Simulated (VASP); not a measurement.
Computed with PBE GGA, VASP's PBE PAW potentials (set 64) (plane waves; VASP).

VASP ran on this input.

**POSCAR**
```
Al6Ga2N8
1.0
  3.1485624765  -5.4534709999   0.0000000000
  3.1485624765   5.4534709999   0.0000000000
  0.0000000000   0.0000000000   5.0808574085
Ga Al N
2 6 8
Cartesian
  1.5742812383  -0.9089191046   2.5456081821
  4.7228405662   0.9089136511   0.0051794779
  1.5742780897   0.9170087551   0.0052718133
  3.1415519115   1.8218639479   2.5457005176
  3.1415519115   3.6315961451   0.0052718133
  3.1555761900  -3.6316015985   2.5457005176
  3.1555698929  -1.8218694014   0.0052718133
  4.7228437147  -0.9170142086   2.5457005176
  1.5742812383  -0.9089191046   4.5352967353
  1.5742780897   0.9511661432   1.9158957238
  3.1119707508   1.8389426408   4.4563244280
  3.1119707508   3.6145174521   1.9158957238
  3.1851573507  -3.6145229056   4.4563244280
  3.1851510536  -1.8389480943   1.9158957238
  4.7228437147  -0.9511715967   4.4563244280
  4.7228405662   0.9089136511   1.9948680311
```

**INCAR**
```
# general
SYSTEM   =  Al6Ga2N8
PREC     =  Accurate
ENCUT    =  500   # plane-wave cut-off (eV)
LREAL    =  Auto   # projection in real space or not
LASPH    =  T

# electronic loop
EDIFF    =  1E-6
NELM     =  100
ALGO     =  Normal   # blocked Davidson
LMAXMIX  =  4   # l cut-off of mixed one-centre charges

# smearing
ISMEAR   =  0
SIGMA    =  0.05   # width (eV)

# functional
GGA      =  PE

# ions
IBRION   =  2   # conjugate gradients
NSW      =  60   # most ionic steps
ISIF     =  3   # ions, shape and volume
EDIFFG   =  -0.02

# output
LWAVE    =  F
LCHARG   =  F
```

KPOINTS:
```
kpoints
0
Gamma
 4 4 4
```

POTCAR, in this order: Ga_d Al N (PBE.64 set). Program: vasp_std.

Question: What will the output report for the number of irreducible k-points (NKPTS), largest plane-wave count, number of space-group operations, FFT grid (NGX, NGY, NGZ)?

Answer: 
```yaml
number of irreducible k-points (NKPTS): 12
largest_plane_wave_count: 4470
number_of_space_group_operations: 12
FFT grid (NGX, NGY, NGZ): 48 × 48 × 40
```
